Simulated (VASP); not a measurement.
A run of VASP 6.6.1 is set up as follows.

Contents of INCAR:

```
ALGO = Normal ; EDIFF = 1E-7
ENCUT = 400 ; GGA = PE
ISIF = 2 ; ISMEAR = 0
ISYM = 0 ; IVDW = 12
LASPH = True ; LCHARG = False
LREAL = Auto ; LWAVE = False
NELM = 60 ; PREC = Accurate
SIGMA = 0.05
```

Contents of KPOINTS:

```
k-points
0
Gamma
  2 2 1
```

File POSCAR:

```
In20P20HCl
1.0
    8.3000193976      0.0000000000      0.0000000000
    0.0000000000     11.7380000000      0.0000000000
    0.0000000000      0.0000000000     23.8000193976
In P Cl H
20 20 1 1
Direct
    0.0000000000      0.0000000000      0.1050419312
    0.7500000000      0.2500000000      0.1922269378
    0.2500000000      0.2500000000      0.1922269378
    0.5000000000      0.0000000000      0.1050419312
    0.5000000000      0.0000000000      0.2794119445
    0.2500000000      0.2500000000      0.3665969511
    0.7500000000      0.2500000000      0.3665969511
    0.0000000000      0.0000000000      0.2794119445
    0.0000000000      0.0000000000      0.4537819578
    0.5000000000      0.0000000000      0.4537819578
    0.0000000000      0.5000000000      0.1050419312
    0.7500000000      0.7500000000      0.1922269378
    0.2500000000      0.7500000000      0.1922269378
    0.5000000000      0.5000000000      0.1050419312
    0.5000000000      0.5000000000      0.2794119445
    0.2500000000      0.7500000000      0.3665969511
    0.7500000000      0.7500000000      0.3665969511
    0.0000000000      0.5000000000      0.2794119445
    0.0000000000      0.5000000000      0.4537819578
    0.5000000000      0.5000000000      0.4537819578
    0.0000000000      0.3750000000      0.1922269378
    0.5000000000      0.3750000000      0.1922269378
    0.7500000000      0.1250000000      0.1050419312
    0.2500000000      0.1250000000      0.1050419312
    0.5000000000      0.3750000000      0.3665969511
    0.0000000000      0.3750000000      0.3665969511
    0.2500000000      0.1250000000      0.2794119445
    0.7500000000      0.1250000000      0.2794119445
    0.7500000000      0.1250000000      0.4537819578
    0.2500000000      0.1250000000      0.4537819578
    0.0000000000      0.8750000000      0.1922269378
    0.5000000000      0.8750000000      0.1922269378
    0.7500000000      0.6250000000      0.1050419312
    0.2500000000      0.6250000000      0.1050419312
    0.5000000000      0.8750000000      0.3665969511
    0.0000000000      0.8750000000      0.3665969511
    0.2500000000      0.6250000000      0.2794119445
    0.7500000000      0.6250000000      0.2794119445
    0.7500000000      0.6250000000      0.4537819578
    0.2500000000      0.6250000000      0.4537819578
    0.5000000000      0.5000000000      0.5563028826
    0.2500000000      0.6250000000      0.5117651038
```

Potentials or basis: VASP PAW PBE potentials, release 64 (In_d, P, Cl, H).

Launch:

```sh
$ cat potpaw_PBE.64/In_d/POTCAR potpaw_PBE.64/P/POTCAR potpaw_PBE.64/Cl/POTCAR potpaw_PBE.64/H/POTCAR > POTCAR
$ mpirun -np 8 vasp_std > vasp.out
```

(1) Estimate the band gap on the k mesh.

(2) Predict the largest force.

Answers

(1) 0.27 eV, indirect (least direct gap 0.31 eV).

(2) 1.477 eV/Å.

Caveat: spin-orbit coupling is left out, which moves the levels of the heavy elements.

Timing: the PBE+D3(BJ) single point behind this (42 atoms in its input) took 14 min on 8 MPI ranks of Intel Xeon Platinum 8488C (Sapphire Rapids). The host was shared, so the time is rough.
